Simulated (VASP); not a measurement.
# Zero-field splitting by spin-spin coupling in VASP: time against vacuum (Å)

VASP 6.6.1. In each row only this setting changes. Both runs of a row used the same kind of processor and as many cores (4) on a shared host; rows can differ in both.

| Material | Functional | Atoms | Vacuum (Å), loosest | Time (s) | Vacuum (Å), tightest | Time (s) | Ratio |
|---|---|---|---|---|---|---|---|
| Se₂ (molecule in box) | PBE | 2 | 6 | 8.2 | 12 | 60 | 7.3 |
| B₂ (molecule in box) | PBEsol | 2 | 6 | 15 | 12 | 113 | 7.7 |
| Te₂ (molecule in box) | PBE | 2 | 6 | 7.5 | 15 | 115 | 15.3 |
| Si₂ (molecule in box) | PBE | 2 | 6 | 5.5 | 15 | ? | ? |
| O₂ (molecule in box) | LDA | 2 | 6 | 26 | 15 | 304 | 11.5 |
| TeO (molecule in box) | PBE | 2 | 6 | 24 | 15 | 468 | 19.5 |
| S₂ (molecule in box) | PBE | 2 | 6 | 24 | 15 | 528 | 21.6 |
| SO (molecule in box) | PBE | 2 | 6 | 56 | 15 | 848 | 15.2 |
| CHF (molecule in box) | PBEsol | 3 | 6 | 58 | 15 | 1513 | 26.0 |

About how long would the open run take?

It took 154 s, 28.0 times the time of the loosest run.

The tightest run takes 7.3 to 28.0 times as long as the loosest, 15.3 times in the median. These times include fixed costs, such as the start and steps that the setting doesn't touch.

Hardware used for the timed run behind this: 4 MPI ranks of Intel Xeon 6975P-C (Granite Rapids). The machine was shared with other jobs.
